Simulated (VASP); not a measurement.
Level of theory: PBE GGA, VASP's PBE PAW potentials (set 64) (plane waves; VASP).

A VASP calculation is set up with these files.

### INCAR
```
# general
SYSTEM  =  Mg2Si
PREC    =  Accurate
ENCUT   =  400
LREAL   =  .FALSE.
LASPH   =  .TRUE.

# electronic loop
EDIFF   =  1E-6
NELM    =  100   # most electronic steps
ALGO    =  VeryFast

# smearing
ISMEAR  =  0
SIGMA   =  0.05   # width (eV)

# functional
GGA     =  PE   # PBE

# ions
ISIF    =  2   # forces and stress, cell fixed

# output
LWAVE   =  .FALSE.
LCHARG  =  .FALSE.
```

KPOINTS:
```
Automatic
0
G
  7 7 7
```

POSCAR:
```
Mg2Si
1
    0.0000000000     3.1750000000     3.1750000000
    3.1750000000     0.0000000000     3.1750000000
    3.1750000000     3.1750000000     0.0000000000
Mg Si
2 1
Direct
  0.2500000000   0.2500000000   0.2500000000
  0.7500000000   0.7500000000   0.7500000000
  0.0000000000   0.0000000000   0.0000000000
```

POTCAR, in this order: Mg Si (PBE.64 set). Program: vasp_std.

What VASP printed:

File OSZICAR:
```
       N       E                     dE             d eps       ncg     rms          rms(c)
RMM:   1     0.187955934446E+02    0.18796E+02   -0.13696E+03   160   0.471E+02
RMM:   2    -0.240784639607E+01   -0.21203E+02   -0.20805E+02   160   0.100E+02
RMM:   3    -0.759711377272E+01   -0.51893E+01   -0.43339E+01   160   0.315E+01
RMM:   4    -0.907028324737E+01   -0.14732E+01   -0.79956E+00   160   0.169E+01
RMM:   5    -0.937732410619E+01   -0.30704E+00   -0.23138E+00   160   0.825E+00
RMM:   6    -0.944264600120E+01   -0.65322E-01   -0.56713E-01   160   0.417E+00
RMM:   7    -0.945943397148E+01   -0.16788E-01   -0.15018E-01   160   0.222E+00
RMM:   8    -0.946404082296E+01   -0.46069E-02   -0.42953E-02   160   0.119E+00
RMM:   9    -0.946539375109E+01   -0.13529E-02   -0.12873E-02   416   0.658E-01
RMM:  10    -0.946591108257E+01   -0.51733E-03   -0.49408E-03   406   0.385E-01
RMM:  11    -0.946599376335E+01   -0.82681E-04   -0.78455E-04   416   0.159E-01
RMM:  12    -0.946601862921E+01   -0.24866E-04   -0.24433E-04   401   0.906E-02    0.350E+00
RMM:  13    -0.897863678519E+01    0.48738E+00   -0.73339E-01   640   0.390E+00    0.212E+00
RMM:  14    -0.890887719323E+01    0.69760E-01   -0.21095E-01   634   0.215E+00    0.872E-01
RMM:  15    -0.890830590855E+01    0.57128E-03   -0.27734E-03   417   0.498E-01    0.125E-01
RMM:  16    -0.890855156315E+01   -0.24565E-03   -0.75846E-04   373   0.224E-01    0.118E-01
RMM:  17    -0.890853347865E+01    0.18085E-04   -0.78743E-05   388   0.701E-02    0.620E-03
RMM:  18    -0.890853410726E+01   -0.62860E-06   -0.15158E-05   392   0.315E-02    0.639E-03
RMM:  19    -0.890853405814E+01    0.49112E-07   -0.17275E-06   292   0.118E-02
   1 F= -.89085341E+01 E0= -.89085341E+01  d E =-.890061E-08
```

**OUTCAR**
```
------------------------ aborting loop because EDIFF is reached ----------------------------------------
  FORCE on cell =-STRESS in cart. coord.  units (eV):
  Direction    XX          YY          ZZ          XY          YZ          ZX
  --------------------------------------------------------------------------------------
  Total        0.0986930      0.0986930      0.0986930     -0.0000000      0.0000000     -0.0000000
  in kB        2.4702212      2.4702212      2.4702212     -0.0000000      0.0000000     -0.0000000
  external PRESSURE =       2.4702212 kB  Pullay stress =       0.0000000 kB
  volume of cell :       64.01
      direct lattice vectors                 reciprocal lattice vectors
     0.000000000  3.175000000  3.175000000    -0.157480315  0.157480315  0.157480315
     3.175000000  0.000000000  3.175000000     0.157480315 -0.157480315  0.157480315
     3.175000000  3.175000000  0.000000000     0.157480315  0.157480315 -0.157480315
  FREE ENERGIE OF THE ION-ELECTRON SYSTEM (eV)
  ---------------------------------------------------
  free  energy   TOTEN  =        -8.9085340581 eV

  energy  without entropy=       -8.9085340492  energy(sigma->0) =       -8.90853405
```
(Selected blocks of OUTCAR.)

The compound is Mg2Si in the antifluorite structure. The cell was not relaxed at this level. The run is one of a series of settings (ALGO = VeryFast against the base run), some of them coarse on purpose.
